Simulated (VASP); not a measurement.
The input files of a VASP run:

### KPOINTS
```
Automatic mesh
0
Gamma
5 5 5
0 0 0
```

**INCAR**
```
SYSTEM = KI
PREC = Accurate
ENCUT = 400
EDIFF = 1E-6
NELM = 40
ALGO = Normal
LREAL = .FALSE.
LASPH = .TRUE.
ISMEAR = 0
SIGMA = 0.05
GGA = PE
LMAXMIX = 4
LWAVE = .FALSE.
LCHARG = .FALSE.
ISIF = 2
```

File POSCAR:
```
KI
1
    0.0000000000     3.6057000000     3.6057000000
    3.6057000000     0.0000000000     3.6057000000
    3.6057000000     3.6057000000     0.0000000000
K I
1 2
Direct
  0.0000000000   0.0000000000   0.0000000000
  0.5000000000   0.5000000000   0.5000000000
  0.5000000000   0.5000000000   0.5000000000
```

POTCAR, in this order: K_sv I (PBE.64 set). Program: vasp_std.

The resulting files:

### standard output
```
 POSCAR found type information on POSCAR K I
 POSCAR found :  2 types and       3 ions
 Reading from existing POTCAR
 Reading from existing POTCAR
 LDA part: xc-table for (Slater+PW92), standard interpolation

 -----------------------------------------------------------------------------
|                                                                             |
|           W    W    AA    RRRRR   N    N  II  N    N   GGGG   !!!           |
|           W    W   A  A   R    R  NN   N  II  NN   N  G    G  !!!           |
|           W    W  A    A  R    R  N N  N  II  N N  N  G       !!!           |
|           W WW W  AAAAAA  RRRRR   N  N N  II  N  N N  G  GGG   !            |
|           WW  WW  A    A  R   R   N   NN  II  N   NN  G    G                |
|           W    W  A    A  R    R  N    N  II  N    N   GGGG   !!!           |
|                                                                             |
|     The distance between some ions is very small. Please check the          |
|     nearest-neighbor list in the OUTCAR file.                               |
|     I HOPE YOU KNOW WHAT YOU ARE DOING!                                     |
|                                                                             |
 -----------------------------------------------------------------------------

 POSCAR, INCAR and KPOINTS ok, starting setup
 WAVECAR not read
 entering main loop
       N       E                     dE             d eps       ncg     rms          rms(c)

 -----------------------------------------------------------------------------
|                                                                             |
|     EEEEEEE  RRRRRR   RRRRRR   OOOOOOO  RRRRRR      ###     ###     ###     |
|     E        R     R  R     R  O     O  R     R     ###     ###     ###     |
|     E        R     R  R     R  O     O  R     R     ###     ###     ###     |
|     EEEEE    RRRRRR   RRRRRR   O     O  RRRRRR       #       #       #      |
|     E        R   R    R   R    O     O  R   R                               |
|     E        R    R   R    R   O     O  R    R      ###     ###     ###     |
|     EEEEEEE  R     R  R     R  OOOOOOO  R     R     ###     ###     ###     |
|                                                                             |
|     EDDAV: Call to ZHEGV failed. Returncode = 13 2 16                       |
|                                                                             |
|       ---->  I REFUSE TO CONTINUE WITH THIS SICK JOB ... BYE!!! <----       |
|                                                                             |
 -----------------------------------------------------------------------------
```

Read input and log: which fault does this run have?
(A) POTIM is too large for the ionic optimiser
(B) one atom is typed twice, on or next to the same site
(C) selective dynamics freezes every atom
(D) IBRION is misspelt, so VASP ignores the line and takes its default

B, one atom is typed twice, on or next to the same site. VASP stops with an error: EDDAV: Call to ZHEGV failed. Returncode = 13 2 16 ----> I REFUSE TO CONTINUE WITH THIS SICK JOB ... BYE!!! <----

To mend it, correct POSCAR.
File POSCAR:
```
KI
1
    0.0000000000     3.6057000000     3.6057000000
    3.6057000000     0.0000000000     3.6057000000
    3.6057000000     3.6057000000     0.0000000000
K I
1 1
Direct
  0.0000000000   0.0000000000   0.0000000000
  0.5000000000   0.5000000000   0.5000000000
```
The mended run (PBE GGA, plane waves, VASP's PBE PAW potentials (set 64)) converges, and its OSZICAR ends with
```
   1 F= -.55647080E+01 E0= -.55647080E+01  d E =-.289733E-15
```

The doubled iodine had made the electron count odd (23). The mended cell has 16 electrons and is an insulator, with a PBE gap of 3.83 eV on this mesh.
